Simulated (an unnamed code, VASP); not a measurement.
## GeCl2 (fluorite type (invented)): VASP beside the unnamed code

Wanted: the spread between two codes on one cell, functional and k mesh. The cell is generated by rule, not measured, and may not be a known phase. The cell is taken from a series of runs on this material, whose earlier steps may have relaxed, scaled, displaced or heated it; both programs get it as it stands.

Calculated with the unnamed code; plane waves, with VASP 6.6.1 beside it; LDA.

**1. Starting point**

It takes space group Fm-3m (No. 225, cubic). Conventional cell: a = 6.395 Å, b = 6.395 Å, c = 6.395 Å, α = 90.00°, β = 90.00°, γ = 90.00°. Nearest to Ge lie 8 Cl at 2.77 Å. Nearest to Cl lie 4 Ge at 2.77 Å. Farther neighbours and most contacts between anions are not listed.

**2. VASP: zone-centre phonons, LDA**

Second derivatives magnify differences that forces hide, and they need a tight electronic threshold.

Lines of VASP's logs that name or quote its potential files are left out.

The input, INCAR:

```
SYSTEM = GeCl2
PREC = Accurate
ENCUT = 500
EDIFF = 1E-08
NELM = 120
ISMEAR = 0
SIGMA = 0.01
LREAL = .FALSE.
ALGO = Normal
GGA = CA
NBANDS = 20
LORBIT = 11
LWAVE = .FALSE.
LCHARG = .FALSE.
ISIF = 2
IBRION = 8
LEPSILON = .TRUE.
LASPH = .TRUE.
GGA_COMPAT = .FALSE.
EFERMI = MIDGAP
KPAR = 2
```

The input, POSCAR:

```
GeCl2
1.0
    0.0000000000      3.1975872370      3.1975872370
    3.1975872370      0.0000000000      3.1975872370
    3.1975872370      3.1975872370      0.0000000000
Ge Cl
1 2
Direct
    0.0000000000      0.0000000000      0.0000000000
    0.2500000000      0.2500000000      0.2500000000
    0.7500000000      0.7500000000      0.7500000000
```

The input, KPOINTS:

```
Automatic mesh
0
Gamma
6 6 6
0 0 0
```

Potentials, in the order of the species: Ge_d and Cl (LDA family, release 64).

Command:

```bash
$ mpirun -np 2 vasp_std
```

The program printed:

```text
[banner, memory and clock lines left out]
running    2 mpi-ranks, on    1 nodes
 distrk:  each k-point on    1 cores,    2 groups
 distr:  one band on    1 cores,    1 groups

 POSCAR found type information on POSCAR GeCl
 POSCAR found :  2 types and       3 ions
 LDA part: xc-table for (Slater(with rela. corr.)+CA(PZ))
 , standard interpolation
 POSCAR, INCAR and KPOINTS ok, starting setup
 FFT: planning ... GRIDC
 FFT: planning ... GRID_SOFT
 FFT: planning ... GRID
 WAVECAR not read
 entering main loop
       N       E                     dE             d eps       ncg     rms          rms(c)
DAV:   1     0.242406725557E+03    0.24241E+03   -0.13426E+04   776   0.248E+03
DAV:   2     0.205679812291E+02   -0.22184E+03   -0.21235E+03   732   0.613E+02
DAV:   3    -0.107823962279E+02   -0.31350E+02   -0.30602E+02   748   0.136E+02
DAV:   4    -0.121119811818E+02   -0.13296E+01   -0.13276E+01   740   0.312E+01
DAV:   5    -0.121473081125E+02   -0.35327E-01   -0.35323E-01   796   0.548E+00    0.619E+00
DAV:   6    -0.117110479994E+02    0.43626E+00   -0.10833E+00   856   0.712E+00    0.369E+00
DAV:   7    -0.116901214133E+02    0.20927E-01   -0.20262E-01   800   0.228E+00    0.185E+00
DAV:   8    -0.116884861529E+02    0.16353E-02   -0.35827E-02   844   0.188E+00    0.270E-01
DAV:   9    -0.116871794210E+02    0.13067E-02   -0.59212E-03   888   0.709E-01    0.700E-02
DAV:  10    -0.116872295565E+02   -0.50135E-04   -0.39061E-04   712   0.120E-01    0.343E-02
DAV:  11    -0.116872360042E+02   -0.64477E-05   -0.17786E-05   756   0.347E-02    0.181E-02
DAV:  12    -0.116872360498E+02   -0.45569E-07   -0.28270E-06   768   0.247E-02    0.915E-03
DAV:  13    -0.116872359519E+02    0.97895E-07   -0.11491E-06   840   0.124E-02    0.226E-03
DAV:  14    -0.116872359655E+02   -0.13602E-07   -0.11639E-07   716   0.395E-03    0.433E-04
DAV:  15    -0.116872359659E+02   -0.36925E-09   -0.64236E-09   448   0.763E-04
   1 F= -.11687236E+02 E0= -.11687236E+02  d E =0.000000E+00
 Linear response reoptimize wavefunctions to high precision
DAV:   1    -0.116872359660E+02   -0.76398E-10   -0.12600E-09   452   0.406E-04
DAV:   2    -0.116872359659E+02    0.20918E-10   -0.29396E-10   396   0.174E-04
 Linear response G [H, r] |phi>, progress :
  Direction:   1
       N       E                     dE             d eps       ncg     rms
RMM:   1    -0.456744129959E+02   -0.45674E+02    0.12183E+03   757   0.606E+02
RMM:   2    -0.787508182378E+02   -0.33076E+02   -0.62433E+01  1329   0.406E+01
RMM:   3    -0.794458537015E+02   -0.69504E+00   -0.22687E+00  1400   0.856E+00
RMM:   4    -0.794702807586E+02   -0.24427E-01   -0.10461E-01  1426   0.179E+00
RMM:   5    -0.794724349176E+02   -0.21542E-02   -0.85652E-03  1451   0.458E-01
RMM:   6    -0.794724961398E+02   -0.61222E-04   -0.20626E-03  1481   0.111E-01
RMM:   7    -0.794725021197E+02   -0.59800E-05    0.12587E-03  1462   0.319E-02
RMM:   8    -0.794725006095E+02    0.15102E-05    0.79955E-05  1437   0.129E-02
RMM:   9    -0.794724979882E+02    0.26214E-05   -0.55851E-04  1401   0.822E-03
RMM:  10    -0.794725051755E+02   -0.71873E-05    0.69471E-04  1326   0.713E-03
RMM:  11    -0.794725024915E+02    0.26840E-05    0.10234E-04  1306   0.692E-03
RMM:  12    -0.794724921140E+02    0.10377E-04    0.10152E-03  1260   0.682E-03
RMM:  13    -0.794724915466E+02    0.56742E-06    0.15497E-04  1191   0.675E-03
 Linear response G [H, r] |phi>, progress :
  Direction:   2
       N       E                     dE             d eps       ncg     rms
RMM:   1    -0.441838837974E+02   -0.44184E+02    0.12156E+03   755   0.599E+02
RMM:   2    -0.743254861054E+02   -0.30142E+02   -0.60763E+01  1347   0.407E+01
RMM:   3    -0.754225570625E+02   -0.10971E+01   -0.17755E+00  1393   0.791E+00
RMM:   4    -0.754388017532E+02   -0.16245E-01   -0.13673E-01  1420   0.175E+00
RMM:   5    -0.754361969179E+02    0.26048E-02   -0.11220E-02  1459   0.457E-01
RMM:   6    -0.754362762972E+02   -0.79379E-04   -0.39842E-03  1470   0.119E-01
RMM:   7    -0.754362684824E+02    0.78148E-05   -0.47889E-03  1467   0.368E-02
RMM:   8    -0.754362016389E+02    0.66844E-04   -0.12057E-03  1430   0.140E-02
RMM:   9    -0.754364836387E+02   -0.28200E-03   -0.49427E-03  1395   0.733E-03
RMM:  10    -0.754365146312E+02   -0.30993E-04   -0.59367E-03  1337   0.597E-03
RMM:  11    -0.754362603345E+02    0.25430E-03   -0.62564E-04  1296   0.570E-03
RMM:  12    -0.754365963509E+02   -0.33602E-03   -0.42370E-03  1239   0.548E-03
RMM:  13    -0.754361964620E+02    0.39989E-03    0.21202E-03  1195   0.553E-03
 Linear response G [H, r] |phi>, progress :
  Direction:   3
       N       E                     dE             d eps       ncg     rms
RMM:   1    -0.468465609113E+02   -0.46847E+02    0.11088E+03   755   0.587E+02
RMM:   2    -0.772060574837E+02   -0.30359E+02   -0.66995E+01  1294   0.398E+01
RMM:   3    -0.776687586792E+02   -0.46270E+00   -0.25883E+00  1398   0.813E+00
[...]
RMM:   8    -0.107080775155E+01   -0.17619E-07   -0.10086E-07  1094   0.734E-04
RMM:   9    -0.107080775695E+01   -0.53969E-08    0.13281E-08   887   0.329E-04
 change of polarisation eV/A/(eV/A) component  2 :     0.060     2.142    -0.021
 dielectric tensor                  component  2 :     0.167     6.927    -0.059
 Linear response to external field (no local field effect), progress :
  Direction:   3
[...]
RMM:   3    -0.100831463712E+01    0.83693E-01   -0.83035E-02  2309   0.150E+00    0.960E-01
RMM:   4    -0.102002290066E+01   -0.11708E-01   -0.84849E-02  2554   0.136E+00    0.234E-01
RMM:   5    -0.102728414984E+01   -0.72612E-02   -0.37686E-03  2480   0.362E-01    0.476E-02
RMM:   6    -0.102938978078E+01   -0.21056E-02   -0.43421E-04  2549   0.101E-01    0.157E-02
RMM:   7    -0.102958327592E+01   -0.19350E-03   -0.22730E-05  2518   0.246E-02    0.441E-03
RMM:   8    -0.102960564478E+01   -0.22369E-04   -0.72798E-07  2490   0.562E-03    0.965E-04
RMM:   9    -0.102958955269E+01    0.16092E-04   -0.36583E-06  2603   0.179E-03    0.451E-04
RMM:  10    -0.102958678844E+01    0.27643E-05   -0.53222E-07  2585   0.640E-04    0.748E-05
RMM:  11    -0.102958544167E+01    0.13468E-05   -0.95003E-07  2443   0.277E-04    0.373E-05
RMM:  12    -0.102958499455E+01    0.44711E-06   -0.84645E-07  1789   0.177E-04    0.409E-06
 change of polarisation eV/A/(eV/A) component  2 :     0.035     1.945     0.005
 dielectric tensor                  component  2 :     0.096     6.382     0.015
 Linear response to external field, progress :
  Direction:   3
       N       E                     dE             d eps       ncg     rms          rms(c)
RMM:   1    -0.268381138775E+00   -0.26838E+00    0.30643E+00  1460   0.175E+01
RMM:   2    -0.109199723409E+01   -0.82362E+00   -0.25637E-01  2481   0.214E+00    0.193E+00
RMM:   3    -0.100832851983E+01    0.83669E-01   -0.83035E-02  2309   0.150E+00    0.960E-01
RMM:   4    -0.102003081598E+01   -0.11702E-01   -0.84750E-02  2551   0.136E+00    0.233E-01
RMM:   5    -0.102730641155E+01   -0.72756E-02   -0.37560E-03  2477   0.361E-01    0.470E-02
RMM:   6    -0.102940114618E+01   -0.20947E-02   -0.43178E-04  2548   0.101E-01    0.157E-02
RMM:   7    -0.102959165763E+01   -0.19051E-03   -0.21648E-05  2503   0.243E-02    0.439E-03
RMM:   8    -0.102961460763E+01   -0.22950E-04   -0.11809E-06  2488   0.565E-03    0.963E-04
RMM:   9    -0.102959803427E+01    0.16573E-04   -0.32297E-07  2591   0.173E-03    0.403E-04
RMM:  10    -0.102959561553E+01    0.24187E-05   -0.11036E-07  2568   0.628E-04    0.744E-05
RMM:  11    -0.102959433304E+01    0.12825E-05   -0.13860E-06  2437   0.289E-04    0.321E-05
RMM:  12    -0.102959393725E+01    0.39579E-06    0.16382E-06  1620   0.196E-04    0.486E-06
 change of polarisation eV/A/(eV/A) component  3 :    -0.009     0.038     1.945
 dielectric tensor                  component  3 :    -0.024     0.105     6.382
 Linear response DOF=           2
 Linear response progress:
  Degree of freedom:   1/  2
       N       E                     dE             d eps       ncg     rms          rms(c)
RMM:   1    -0.192519610186E+00   -0.19252E+00    0.34066E+00  1438   0.391E+01
RMM:   2    -0.197898333303E+00   -0.53787E-02   -0.96946E-03  2157   0.664E-01    0.832E-02
RMM:   3    -0.197500576887E+00    0.39776E-03   -0.50143E-04  2289   0.173E-01    0.452E-02
RMM:   4    -0.197158986701E+00    0.34159E-03   -0.11698E-04  2406   0.731E-02    0.129E-02
RMM:   5    -0.197127277135E+00    0.31710E-04   -0.18281E-05  2560   0.253E-02    0.237E-03
RMM:   6    -0.197129325419E+00   -0.20483E-05   -0.43511E-06  2579   0.949E-03    0.657E-04
RMM:   7    -0.197132892026E+00   -0.35666E-05   -0.28495E-06  2586   0.419E-03    0.236E-04
RMM:   8    -0.197133531402E+00   -0.63938E-06   -0.13559E-07  2627   0.217E-03    0.926E-05
RMM:   9    -0.197134788626E+00   -0.12572E-05   -0.13722E-06  2650   0.118E-03    0.340E-05
RMM:  10    -0.197134941281E+00   -0.15265E-06   -0.64014E-07  2667   0.720E-04    0.138E-05
RMM:  11    -0.197135076627E+00   -0.13535E-06   -0.15741E-07  2708   0.465E-04    0.123E-05
RMM:  12    -0.197135025202E+00    0.51425E-07   -0.45752E-07  2648   0.323E-04    0.220E-05
RMM:  13    -0.197135060627E+00   -0.35425E-07   -0.25828E-07  2670   0.235E-04    0.220E-05
RMM:  14    -0.197135093828E+00   -0.33201E-07   -0.12855E-07  2698   0.180E-04    0.194E-05
RMM:  15    -0.197135104894E+00   -0.11066E-07   -0.19675E-07  2513   0.143E-04    0.213E-05
 first order change of Fermi-energy   0.15410E-03
 force on displaced ion       1 direction 1 :   0.077   0.000   0.000
 Born effective charge ion    1 direction 1 :   4.090   0.000   0.000
 Linear response progress:
  Degree of freedom:   2/  2
       N       E                     dE             d eps       ncg     rms          rms(c)
RMM:   1    -0.193763947114E+00   -0.19376E+00    0.14762E-02  4008   0.222E+00
RMM:   2    -0.192784433454E+00    0.97951E-03   -0.65425E-03  3368   0.479E-01    0.852E-02
RMM:   3    -0.193206513903E+00   -0.42208E-03   -0.21578E-04  3604   0.900E-02    0.391E-02
RMM:   4    -0.193549917747E+00   -0.34340E-03   -0.39446E-05  3614   0.347E-02    0.770E-03
RMM:   5    -0.193547020658E+00    0.28971E-05   -0.18799E-07  3663   0.787E-03    0.351E-03
RMM:   6    -0.193533019693E+00    0.14001E-04    0.25463E-07  3545   0.298E-03    0.158E-03
RMM:   7    -0.193543038709E+00   -0.10019E-04   -0.65713E-08  3649   0.121E-03    0.512E-04
RMM:   8    -0.193539914660E+00    0.31240E-05   -0.34732E-08  3690   0.421E-04    0.110E-04
RMM:   9    -0.193539279843E+00    0.63482E-06   -0.41858E-08  3733   0.236E-04    0.218E-05
RMM:  10    -0.193539359096E+00   -0.79253E-07   -0.26023E-07  3833   0.166E-04    0.174E-05
RMM:  11    -0.193539412099E+00   -0.53003E-07    0.22930E-07  3806   0.153E-04    0.431E-06
RMM:  12    -0.193539399257E+00    0.12842E-07    0.22037E-07  3720   0.145E-04    0.183E-06
RMM:  13    -0.193539404755E+00   -0.54986E-08    0.19599E-07  3018   0.143E-04    0.366E-07
RMM:  14    -0.193539401719E+00    0.30360E-08    0.21054E-07  2531   0.143E-04    0.402E-07
RMM:  15    -0.193539401817E+00   -0.97703E-10    0.30818E-07  2524   0.143E-04    0.263E-07
RMM:  16    -0.193539401776E+00    0.40809E-10    0.25714E-07  2538   0.143E-04    0.145E-07
RMM:  17    -0.193539402304E+00   -0.52826E-09    0.21835E-07  2525   0.142E-04    0.122E-07
RMM:  18    -0.193539402301E+00    0.35368E-11    0.29723E-07  2583   0.143E-04    0.184E-07
RMM:  19    -0.193539402369E+00   -0.67905E-10    0.16807E-07  2545   0.142E-04    0.125E-07
RMM:  20    -0.193539402411E+00   -0.42428E-10    0.22451E-07  2540   0.143E-04    0.813E-08
 first order change of Fermi-energy  -0.29173E-04
 force on displaced ion       2 direction 1 :  -2.797  -0.000  -0.000
 Born effective charge ion    2 direction 1 :  -2.046   0.000   0.000
 Born effective charges drift removed
 Linear response finished
```

(Part 1 of 2 ends here.)

[Lines on the potential files, build, host, timing and source positions are cut from VASP's logs without a mark.]

[Logs are printed without paths, hosts, clocks, repeated set-up lines and the standing remarks that a program may print on its own settings, such as how far it seeks lower states.]

[Hosts, paths, dates, database ids (printed as entryN), source tags and the programs' standing remarks are cut or masked in the printed files.]

[VASP runs that did not converge can be left out without a line of their own.]
